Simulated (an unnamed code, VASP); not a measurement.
**Cross-check of Si2SnHS2Cl (1T-SnS2 under H-SiSi-Cl chair, AB) between VASP and the unnamed code**

Aim: how closely do two programs agree when they are given the same cell, functional and k mesh? The cell is taken from a series of runs on this material, whose earlier steps may have relaxed, scaled, displaced or heated it; both programs get it as it stands.

Main program and level: unnamed code; plane waves, with VASP 6.6.1 beside it; PBE with D3(BJ) and PBE, spin-orbit coupling.

**1. Set-up**

The cell holds 7 atoms: 2 S, 1 Sn, 1 Cl, 2 Si and 1 H. Cell: a = 3.768 Å, b = 3.768 Å, c = 28.290 Å, α = 90.0°, β = 90.0°, γ = 120.0°. Vacuum lies along c.

**2. The unnamed code: single point, PBE with D3(BJ)**

The unnamed code runs on its default PAW (the set named soft_2) files.

With cell and atoms fixed, the geometry can't cause a difference; cores, projectors, grids and the points listed under the comparison can.

Input file input.yaml:

```yaml
crystal:
  lattice:
    - [3.7682172677, 0.0, 0.0]
    - [-1.8841086339, 3.2633718808, 0.0]
    - [0.0, 0.0, 28.2897024084]
  atoms:
    - { symbol: S, position: [0.6666666667, 0.3333333333, 0.3181369627] }
    - { symbol: Sn, position: [0.0, 0.0, 0.369299516] }
    - { symbol: S, position: [0.3333333333, 0.6666666667, 0.420438491] }
    - { symbol: Cl, position: [0.0, 0.0, 0.5282647408] }
    - { symbol: Si, position: [0.0, 0.0, 0.601255934] }
    - { symbol: Si, position: [0.6666666667, 0.3333333333, 0.628764963] }
    - { symbol: H, position: [0.6666666667, 0.3333333333, 0.6818630373] }
kpoints:
  mp_grid: { grid: [18, 18, 1] }
  band_path:
    path: [[0, 0, 0], [0.5, 0, 0], [0.33333333, 0.33333333, 0], [0, 0, 0]]
    npoints: 16
hamiltonian:
  xc: pbe
  dispersion: d3bj
scf:
  occupations: { method: fermi_dirac, width: 0.05 }
  convergence: { dr2_threshold: 1.0e-10 }
efield:
  axis: 3
  dipole_correction: true
  ramp_position: 0.97
  ramp_width: 0.06
  amplitude: 0
output:
  dos: { projected: true, e_range: [-6, 5] }
  bader: true
  write_potential: true
  write_density: true
  volumetric_format: npy
  elf: true
```

Launch:

```sh
$ dft run input.yaml --threads 4 --pin off --max-ram 6144MiB --backend cpu --events-out ev --progress --plain --runs-dir out
```

Numbers of over 12 decimals in the logs are rounded to 6 here.

Log:

```text
Engine: dft, aarch64-unknown-linux-gnu
Pseudopotentials: kind: paw
Pseudopotential: S, paw, valence charge 6, recommended cutoff 420 eV (normal), S.paw
Pseudopotential: Sn, paw, valence charge 14, recommended cutoff 420 eV (normal), Sn.paw
Pseudopotential: Cl, paw, valence charge 7, recommended cutoff 420 eV (normal), Cl.paw
Pseudopotential: Si, paw, valence charge 4, recommended cutoff 420 eV (normal), Si.paw
Pseudopotential: H, paw, valence charge 1, recommended cutoff 420 eV (normal), H.paw
Functional definition: PBE
  parameter kappa = 0.804
  parameter beta = 0.066725
  exchange = pbe_x(kappa = kappa, mu = beta*pi^2/3)
  correlation = pbe_c(beta = beta)
Crystal: 7 atoms, lattice volume = 347.881 Å³
Basis set: ecut = 420 eV, 6827 PW (Γ)
Bands: 28, of which v1, the nominal top of the filled ones, is band 21 counted from 1 (20 counted from 0)
Symmetry: 6 space group operations
Space group: P3m1 (ITA 156), of the structure as read, at distance tolerance 7.0e-5 Å
k-points: 37 of 324 (time reversal used)
Non-local potential: S, projectors of the file, l = 0: 2, l = 1: 2, l = 2: 2
Non-local potential: Sn, projectors of the file, l = 0: 2, l = 1: 2, l = 2: 2, l = 3: 2
Non-local potential: Cl, projectors of the file, l = 0: 2, l = 1: 2, l = 2: 2
Non-local potential: Si, projectors of the file, l = 0: 2, l = 1: 2, l = 2: 2
Non-local potential: H, projectors of the file, l = 0: 2, l = 1: 1
PAW form: soft (Blöchl's): semilocal exchange-correlation on the pseudo side does not see the compensation charge
PAW one-centre angular grid: S, 110 points (default); XC on 64 Gauss nodes
PAW one-centre angular grid: Sn, 590 points (default); XC on 64 Gauss nodes
PAW one-centre angular grid: Cl, 110 points (default); XC on 64 Gauss nodes
PAW one-centre angular grid: Si, 110 points (default); XC on 64 Gauss nodes
PAW one-centre angular grid: H, 110 points (default); XC on 64 Gauss nodes
Initial density: superposition of atomic densities (neutral atoms: chi_scale 0, normalization atom), corrected by the library's trained network
Initial wavefunctions: pseudopotential atomic-orbital guess
Functional: x = pbe(κ = 0.804, μ = 0.219515), c = pbe(β = 0.066725)
SCF iter   1: F=—  HF=-10199.012443 eV  |F-HF|=—  |Δ(HF+E_count)|=         —  Δρ=1.59e-3  dr2=6.37e-2  ethr=1.77e-3  p=0.143 e·Å  D=7.42e-2 V/Å  ΔV_dip=-2.10 eV  dr2_dipole=1.92e-2  V_vac-E_F(+/−)=3.77/5.86 eV  ⟨swp⟩=10.8  Hψ=6665  notcnv=0
efield: sawtooth ramp at fractional position 0.9700 (set: `efield.ramp_position`, or a place that a band, a saddle search or an elastic batch's reference lends), width 0.0600; the density the first Hamiltonian is built on has a dipole p = 0.143 e·Å; the dipole correction subtracts the counter field D = 7.42e-2 V/Å, which shifts the + side's vacuum level by -2.10 eV against the − side's; the planar-averaged density in the ramp window peaks in size at 3.0e-6 e/Å³
preconditioner: auto → none  [insulator: Δε(μ)=1.265 eV  Ē_g=9.413 eV  σ=0.050 eV  W_gap=1.00  n_scr=16 (ndim 8)  ℏωp=11.3 eV  f_vac=0.549  D(μ)=0.00/eV (n_scr^D=0)  ε∞_Penn≈2.4]
SCF iter   2: F=—  HF=-10199.043784 eV  |F-HF|=—  |Δ(HF+E_count)|=   3.13e-2  Δρ=2.88e-3  dr2=3.47e-1  ethr=1.52e-4  p=0.007 e·Å  D=3.53e-3 V/Å  ΔV_dip=-0.10 eV  dr2_dipole=1.57e-1  V_vac-E_F(+/−)=5.09/5.19 eV  ⟨swp⟩=4.2  Hψ=2138  notcnv=0  defer=67
preconditioner: auto → LDOS  [metal: Δε(μ)=0.053 eV  Ē_g=9.598 eV  σ=0.050 eV  W_gap=0.26  n_scr=16 (ndim 8)  ℏωp=11.3 eV  f_vac=0.548  D(μ)=0.80/eV (n_scr^D=4)  β→1.0]
SCF iter   3: F=—  HF=-10199.000621 eV  |F-HF|=—  |Δ(HF+E_count)|=   4.32e-2  Δρ=8.38e-4  dr2=1.51e-2  ethr=1.52e-4  p=0.110 e·Å  D=5.72e-2 V/Å  ΔV_dip=-1.62 eV  dr2_dipole=4.47e-3  V_vac-E_F(+/−)=4.23/5.85 eV  ⟨swp⟩=4.0  Hψ=2192  notcnv=0  defer=61
SCF iter   4: F=—  HF=-10198.998074 eV  |F-HF|=—  |Δ(HF+E_count)|=   2.55e-3  Δρ=4.22e-4  dr2=6.42e-3  ethr=3.60e-5  p=0.104 e·Å  D=5.40e-2 V/Å  ΔV_dip=-1.53 eV  dr2_dipole=2.38e-3  V_vac-E_F(+/−)=4.19/5.72 eV  ⟨swp⟩=2.0  Hψ=1636  notcnv=0  defer=61
SCF iter   5: F=—  HF=-10198.996617 eV  |F-HF|=—  |Δ(HF+E_count)|=   1.46e-3  Δρ=1.24e-4  dr2=6.82e-4  ethr=1.53e-5  p=0.091 e·Å  D=4.72e-2 V/Å  ΔV_dip=-1.33 eV  dr2_dipole=2.69e-4  V_vac-E_F(+/−)=4.33/5.66 eV  ⟨swp⟩=2.0  Hψ=1233  notcnv=0  defer=61
SCF iter   6: F=—  HF=-10198.996398 eV  |F-HF|=—  |Δ(HF+E_count)|=   2.19e-4  Δρ=1.11e-4  dr2=2.96e-4  ethr=1.62e-6  p=0.083 e·Å  D=4.30e-2 V/Å  ΔV_dip=-1.22 eV  dr2_dipole=1.53e-5  V_vac-E_F(+/−)=4.38/5.59 eV  ⟨swp⟩=2.1  Hψ=1464  notcnv=0  defer=60
SCF iter   7: F=—  HF=-10198.996370 eV  |F-HF|=—  |Δ(HF+E_count)|=   2.80e-5  Δρ=5.46e-5  dr2=4.12e-5  ethr=7.04e-7  p=0.083 e·Å  D=4.32e-2 V/Å  ΔV_dip=-1.22 eV  dr2_dipole=7.58e-8  V_vac-E_F(+/−)=4.38/5.60 eV  ⟨swp⟩=1.9  Hψ=1272  notcnv=0  defer=60
SCF iter   8: F=—  HF=-10198.996375 eV  |F-HF|=—  |Δ(HF+E_count)|=   5.30e-6  Δρ=1.66e-5  dr2=2.43e-6  ethr=9.81e-8  p=0.084 e·Å  D=4.36e-2 V/Å  ΔV_dip=-1.23 eV  dr2_dipole=3.33e-7  V_vac-E_F(+/−)=4.37/5.61 eV  ⟨swp⟩=2.0  Hψ=1350  notcnv=0  defer=60
SCF iter   9: F=—  HF=-10198.996452 eV  |F-HF|=—  |Δ(HF+E_count)|=   7.65e-5  Δρ=6.65e-6  dr2=2.35e-7  ethr=5.78e-9  p=0.084 e·Å  D=4.35e-2 V/Å  ΔV_dip=-1.23 eV  dr2_dipole=6.07e-8  V_vac-E_F(+/−)=4.37/5.61 eV  ⟨swp⟩=2.0  Hψ=1407  notcnv=0  defer=66
SCF iter  10: F=—  HF=-10198.996452 eV  |F-HF|=—  |Δ(HF+E_count)|=   1.19e-7  Δρ=1.86e-6  dr2=1.37e-8  ethr=5.59e-10  p=0.084 e·Å  D=4.35e-2 V/Å  ΔV_dip=-1.23 eV  dr2_dipole=2.85e-9  V_vac-E_F(+/−)=4.38/5.60 eV  ⟨swp⟩=2.5  Hψ=1683  notcnv=0  defer=66
SCF iter  11: F=—  HF=-10198.996452 eV  |F-HF|=—  |Δ(HF+E_count)|=   7.98e-9  Δρ=6.26e-7  dr2=2.16e-9  ethr=3.26e-11  p=0.084 e·Å  D=4.35e-2 V/Å  ΔV_dip=-1.23 eV  dr2_dipole=4.00e-10  V_vac-E_F(+/−)=4.38/5.61 eV  ⟨swp⟩=2.0  Hψ=1362  notcnv=0  defer=66
SCF iter  12: F=—  HF=-10198.996452 eV  |F-HF|=—  |Δ(HF+E_count)|=  6.71e-10  Δρ=2.10e-7  dr2=2.63e-10  ethr=5.14e-12  p=0.084 e·Å  D=4.35e-2 V/Å  ΔV_dip=-1.23 eV  dr2_dipole=2.56e-11  V_vac-E_F(+/−)=4.38/5.61 eV  ⟨swp⟩=2.0  Hψ=1393  notcnv=0  defer=66
SCF iter  13: F=-10198.996452 eV  HF=-10198.996452 eV  |F-HF|=2.91e-11  |Δ(HF+E_count)|=  2.91e-11  Δρ=5.16e-8  dr2=6.85e-12  ethr=1.00e-12  p=0.084 e·Å  D=4.35e-2 V/Å  ΔV_dip=-1.23 eV  dr2_dipole=1.30e-13  V_vac-E_F(+/−)=4.38/5.61 eV  ⟨swp⟩=12.0  Hψ=3564  notcnv=0
SCF 1 converged in 13 iterations: F = -10198.996452 eV  dr2 = 6.85e-12
  greatest PAW one-centre occupation: 0.993 electrons in one spin orbital (limit 2), on the Sn atom at site 1 (counted from 0), in its partial waves of l = 2
NSCF: frozen V_eff on 49 k-points
efield: sawtooth ramp at fractional position 0.9700 (kept from the solve that this one continues, or follows in the run), width 0.0600; the density the first Hamiltonian is built on has a dipole p = 0.084 e·Å; the dipole correction subtracts the counter field D = 4.35e-2 V/Å, which shifts the + side's vacuum level by -1.23 eV against the − side's; the planar-averaged density in the ramp window peaks in size at 9.2e-7 e/Å³
WARN: The output density's exchange-correlation potential varies sharply where the density is thin. Do not read a vacuum level from v_tot or v_xc, or from such a field of the output density. On a cell that repeats whose density bears no net charge and no dipole along the vacuum's axis use v_es (v_loc + v_h of the components); under efield.dipole_correction with no amplitude use v_es + v_field, which holds any externa [...]
SCF converged after 13 iterations
Free energy (F): -10198.996452 eV
Harris-Foulkes:  -10198.996452 eV  (|F-HF|=2.91e-11)
Internal energy: -10198.996322 eV  (E = F + TS)
E sigma→0 (E₀):  -10198.996387 eV
Entropy (-TS):   -0.000130 eV (-0.019 meV/atom)
Fermi energy:    -0.587839 eV
Dipole field:    D = 0.043476 V/Å  (p = 0.083584 e·Å, saw-weighted, corrected)
Work function:   Φ+ = 4.3752 eV   Φ− = 5.6051 eV
Levels:          The Fermi level and band energies are counted from a zero that moves with the ramp; work functions are not
--- Per-component energies (eV) ---
  E_band       = -435.897025
  E_kinetic    = 655.295407
  E_local      = -25593.937552  (includes V_loc(G=0)·N_el)
  E_nonlocal   = 109.149212
  E_hartree    = 12631.372767
  E_xc         = -800.339098
  E_vxc        = -494.551344  (∫ρ·V_xc dr)
  E_paw        = -7028.519106  (= ΣΔE_a)
  E_vpaw       = -377.182012  (= ΣTr[D̂ρ^β])
  E_aug_tail   = -0.001099  (compensation charges beyond the density's cutoff)
  E_efield     = 0.001817  (sawtooth field / dipole correction)
  E_vefield    = 2.584724  (∫n·V_field dr)
  E_ewald      = 9829.374992
  E_disp       = -1.393661  (pairwise vdW)
  E_smearing   = -0.000130  (= −TS)
  E_closure    = 0.000000  (closes the sum)
  Σ components = -10198.996452   (vs F -10198.996452, Δ=0.00e0)
--- Band table (eV; the first three rows and the last of 37) ---
  k-point 0: bands = [... 17 lower, -2.0941, -2.0941, -0.8270, -0.8270, 0.2071, 1.0879, 1.7086, 2.8674, ... 3 higher]
  k-point 1: bands = [... 17 lower, -2.1884, -2.0404, -1.1122, -0.8958, 0.3568, 1.2495, 1.8923, 2.8084, ... 3 higher]
  k-point 2: bands = [... 17 lower, -2.3121, -1.9752, -1.7032, -1.0716, 0.6394, 1.4804, 2.2795, 2.6509, ... 3 higher]
  k-point 36: bands = [... 17 lower, -3.5406, -3.3705, -2.3137, -2.2877, 0.7959, 2.4555, 3.1657, 3.9663, ... 3 higher]
--- Bader charges: 7 sites ---
  site symbol  charge [e]  shift [e]
     0      S     -0.7722     0.0009
     1     Sn      1.5431     0.0017
     2      S     -0.7637     0.0009
     3     Cl     -0.7286     0.0041
     4     Si      0.6613     0.0098
     5     Si      0.6821     0.0174
     6      H     -0.6220     0.0035
  estimated error of the sums over rays = 5.2e-4 e
```

The job ended after 33 s (4 threads of Arm Neoverse V2, shared host; peak memory 0.86 GiB).

**3. VASP: single point, PBE with D3(BJ)**

The same cell, functional, mesh and smearing now go to VASP, with its own data sets.

Lines of VASP's logs that name or quote its potential files are left out.

Input file INCAR:

```
SYSTEM = Si2SnHS2Cl
PREC = Accurate
ENCUT = 400
EDIFF = 1E-06
NELM = 120
ISMEAR = -1
SIGMA = 0.05
LREAL = .FALSE.
ALGO = Normal
GGA = PE
IVDW = 12
NBANDS = 28
LORBIT = 11
LWAVE = .FALSE.
LCHARG = .FALSE.
ISIF = 2
LDIPOL = .TRUE.
IDIPOL = 3
DIPOL = 0.5 0.5 0.509
LVHAR = .TRUE.
LASPH = .TRUE.
GGA_COMPAT = .FALSE.
EFERMI = MIDGAP
NELMDL = -8
KPAR = 2
```

Input file POSCAR:

```
Si2SnHS2Cl
1.0
    3.7682172677      0.0000000000      0.0000000000
   -1.8841086339      3.2633718808      0.0000000000
    0.0000000000      0.0000000000     28.2897024084
S Sn Cl Si H
2 1 1 2 1
Direct
    0.6666666667      0.3333333333      0.3181369627
    0.3333333333      0.6666666667      0.4204384910
    0.0000000000      0.0000000000      0.3692995160
    0.0000000000      0.0000000000      0.5282647408
    0.0000000000      0.0000000000      0.6012559340
    0.6666666667      0.3333333333      0.6287649630
    0.6666666667      0.3333333333      0.6818630373
```

Input file KPOINTS:

```
Automatic mesh
0
Gamma
18 18 1
0 0 0
```

PAW data sets: S, Sn_d, Cl, Si and H (PBE family, release 64).

Launch:

```sh
$ mpirun -np 2 vasp_std
```

Log:

```text
[banner, memory and clock lines left out]
running    2 mpi-ranks, on    1 nodes
 distrk:  each k-point on    1 cores,    2 groups
 distr:  one band on    1 cores,    1 groups

 POSCAR found type information on POSCAR S SnClSiH
 POSCAR found :  5 types and       7 ions
 LDA part: xc-table for (Slater+PW92), standard interpolation
 POSCAR, INCAR and KPOINTS ok, starting setup
 FFT: planning ... GRIDC
 FFT: planning ... GRID_SOFT
 FFT: planning ... GRID
 WAVECAR not read
 entering main loop
       N       E                     dE             d eps       ncg     rms          rms(c)
DAV:   1     0.288501704000E+03    0.28850E+03   -0.15313E+04  2328   0.103E+03
DAV:   2     0.848676097620E+01   -0.28001E+03   -0.27238E+03  2580   0.241E+02
DAV:   3    -0.300897517683E+02   -0.38577E+02   -0.38208E+02  2548   0.103E+02
DAV:   4    -0.314872353439E+02   -0.13975E+01   -0.13928E+01  2632   0.232E+01
DAV:   5    -0.315342396562E+02   -0.47004E-01   -0.46980E-01  2972   0.421E+00
DAV:   6    -0.315359945392E+02   -0.17549E-02   -0.17548E-02  2992   0.736E-01
DAV:   7    -0.315360504927E+02   -0.55953E-04   -0.55953E-04  3140   0.116E-01
DAV:   8    -0.315360523855E+02   -0.18928E-05   -0.18929E-05  2944   0.171E-02    0.118E+01
DAV:   9    -0.306204115206E+02    0.91564E+00   -0.13972E+00  3052   0.935E+00    0.781E+00
DAV:  10    -0.304390988742E+02    0.18131E+00   -0.96792E-01  2616   0.517E+00    0.116E+00
DAV:  11    -0.304239283053E+02    0.15171E-01   -0.11203E-01  2852   0.242E+00    0.848E-01
DAV:  12    -0.304233324330E+02    0.59587E-03   -0.86326E-03  2760   0.492E-01    0.455E-01
DAV:  13    -0.304226793550E+02    0.65308E-03   -0.16908E-03  2592   0.286E-01    0.158E-01
DAV:  14    -0.304220833689E+02    0.59599E-03   -0.10545E-03  2864   0.219E-01    0.666E-02
[...]
DAV:  21    -0.304225376099E+02   -0.35885E-04   -0.18225E-06  2176   0.728E-03    0.558E-03
DAV:  22    -0.304225785449E+02   -0.40935E-04   -0.19067E-06  2104   0.702E-03    0.157E-03
DAV:  23    -0.304225944280E+02   -0.15883E-04   -0.10541E-06  2116   0.410E-03    0.188E-03
DAV:  24    -0.304226094164E+02   -0.14988E-04   -0.47398E-07  1944   0.258E-03    0.134E-03
DAV:  25    -0.304226162925E+02   -0.68761E-05   -0.20901E-07  2060   0.150E-03    0.666E-04
DAV:  26    -0.304226212466E+02   -0.49540E-05   -0.17311E-07  1924   0.122E-03    0.357E-04
DAV:  27    -0.304226236000E+02   -0.23534E-05   -0.71817E-08  2000   0.906E-04    0.288E-04
DAV:  28    -0.304226244724E+02   -0.87241E-06   -0.23233E-08  1872   0.744E-04
   1 F= -.31816134E+02 E0= -.31816070E+02  d E =-.129646E-03
```

From OUTCAR (step 3):

```text
ion  position               nearest neighbor table
   1  0.667  0.333  0.318-   3 2.61   3 2.61   3 2.61
   2  0.333  0.667  0.420-   3 2.61   3 2.61   3 2.61
   3  0.000  0.000  0.369-   2 2.61   2 2.61   2 2.61   1 2.61   1 2.61   1 2.61
   4  0.000  0.000  0.528-   5 2.06
   5  0.000  0.000  0.601-   4 2.06   6 2.31   6 2.31   6 2.31
   6  0.667  0.333  0.629-   7 1.50   5 2.31   5 2.31   5 2.31
   7  0.667  0.333  0.682-   6 1.50

  LATTYP: Found a hexagonal cell.
 ALAT       =     3.7682172677
 C/A-ratio  =     7.5074499156

 Subroutine GETGRP returns: Found  6 space group operations
 (whereof  6 operations were pure point group operations)

The static configuration has the point symmetry C_3v.

 Found     37 irreducible k-points:

   k-points           NKPTS =     37   k-points in BZ     NKDIM =     37   number of bands    NBANDS=     28

   dimension x,y,z NGX =    28 NGY =   28 NGZ =  192
   dimension x,y,z NGXF=    56 NGYF=   56 NGZF=  384

   ENCUT  =  400.0 eV  29.40 Ry    5.42 a.u.   6.15  6.15 46.13*2*pi/ulx,y,z

   NELECT =      42.0000    total number of electrons

 k-points in reciprocal lattice and weights: Automatic mesh
   0.00000000  0.00000000  0.00000000       0.003
   0.05555556 -0.00000000  0.00000000       0.019
   0.11111111 -0.00000000  0.00000000       0.019
   0.16666667  0.00000000  0.00000000       0.019
   0.22222222 -0.00000000  0.00000000       0.019
   0.27777778 -0.00000000  0.00000000       0.019
   0.33333333  0.00000000  0.00000000       0.019
   0.38888889 -0.00000000  0.00000000       0.019
   0.44444444 -0.00000000  0.00000000       0.019
[...]
0.33333333  0.27777778  0.00000000       0.037
   0.33333333  0.33333333  0.00000000       0.006

 dipolmoment           0.000000      0.000000     -0.082337 electrons x Angstroem

 average (electrostatic) potential at core
       1 -92.5539       2 -92.5622       3-108.6907       4 -96.9599       5 -90.5525
       6 -89.9344       7 -37.9106

 E-fermi :  -1.0712

 k-point     1 :       0.0000    0.0000    0.0000
  band No.  band energies     occupation
    ...
     17      -2.8443      2.00000
     18      -2.5751      2.00000
     19      -2.5751      2.00000
     20      -1.3104      1.98342
     21      -1.3104      1.98342
     22      -0.2627      0.00000
     23       0.6113      0.00000
     24       1.2307      0.00000
     25       2.3946      0.00000
     26       2.4250      0.00000
    ...

 k-point     2 :       0.0556   -0.0000    0.0000
  band No.  band energies     occupation
    ...
     17      -2.8396      2.00000
     18      -2.6707      2.00000
     19      -2.5215      2.00000
     20      -1.5957      1.99994
     21      -1.3793      1.99579
     22      -0.1142      0.00000
     23       0.7732      0.00000
     24       1.4146      0.00000
     25       2.3321      0.00000
     26       2.5484      0.00000
    ...

 k-point     3 :       0.1111   -0.0000    0.0000
  band No.  band energies     occupation
    ...
     17      -2.9888      2.00000
     18      -2.8047      2.00000
     19      -2.4565      2.00000
     20      -2.1875      2.00000
     21      -1.5552      1.99987
     22       0.1655      0.00000
     23       1.0046      0.00000
     24       1.8028      0.00000
     25       2.1749      0.00000
     26       2.8300      0.00000
    ...

 Edisp (eV)   -1.39351

  Total      -0.16320    -0.16320    -0.22718     0.00000     0.00000    -0.00000
  in kB      -0.75162    -0.75162    -1.04630     0.00000     0.00000    -0.00000
  external pressure =       -0.85 kB  Pullay stress =        0.00 kB

  energy-cutoff  :      400.00
  volume of cell :      347.88
      direct lattice vectors                 reciprocal lattice vectors
     3.768217268  0.000000000  0.000000000     0.265377479  0.153215759  0.000000000
    -1.884108634  3.263371881  0.000000000     0.000000000  0.306431518  0.000000000
     0.000000000  0.000000000 28.289702408     0.000000000  0.000000000  0.035348551

 POSITION                                       TOTAL-FORCE (eV/Angst)
 -----------------------------------------------------------------------------------
      1.88411      1.08779      9.00000        -0.000000     -0.000000      0.004028
     -0.00000      2.17558     11.89408        -0.000000     -0.000000     -0.003257
      0.00000      0.00000     10.44737         0.000000      0.000000     -0.002341
      0.00000      0.00000     14.94445         0.000000     -0.000000      0.046240
      0.00000      0.00000     17.00935        -0.000000     -0.000000     -0.040156
      1.88411      1.08779     17.78757        -0.000000     -0.000000      0.003165
      1.88411      1.08779     19.28970        -0.000000     -0.000000     -0.007680
 -----------------------------------------------------------------------------------
    total drift:                               -0.000000     -0.000001     -0.001655

  FREE ENERGIE OF THE ION-ELECTRON SYSTEM (eV)
  ---------------------------------------------------
  free  energy   TOTEN  =       -31.8161343243 eV

  energy  without entropy=      -31.8160046782  energy(sigma->0) =      -31.81606950

 vacuum level on the upper side and lower side of the slab         3.307         4.519

 total charge
# of ion       s       p       d       tot
------------------------------------------
    1        1.363   2.322   0.000   3.685
    2        1.364   2.322   0.000   3.686
    3        1.022   0.987  10.119  12.128
    4        1.607   3.525   0.000   5.132
    5        0.738   0.937   0.000   1.675
    6        0.748   1.010   0.000   1.757
    7        0.557   0.013   0.000   0.570
--------------------------------------------------
tot          7.399  11.115  10.119  28.633

[... 3 further parts left out ...]
```

**4. Comparison**

Known differences besides the potentials themselves: the cutoff is 420 eV in the unnamed code and 400 eV in VASP. Total energies have different zeros and are not compared.

Both answers:

```
              quantity  unnamed  VASP  difference
gap on the k mesh (eV)   0.505  0.505       0.000
```

A gap on the mesh is an upper bound, since the band edges may lie between its points. Where the cell holds vacuum, a pressure given here is an average over it and none of the material.

(Part 1 of 2 ends here.)

[Lines on the potential files, build, host, timing and source positions are cut from VASP's logs without a mark.]

[Logs are printed without paths, hosts, clocks, repeated set-up lines and the standing remarks that a program may print on its own settings, such as how far it seeks lower states.]

[Hosts, paths, dates, database ids (printed as entryN), source tags and the programs' standing remarks are cut or masked in the printed files.]

[VASP runs that did not converge can be left out without a line of their own.]
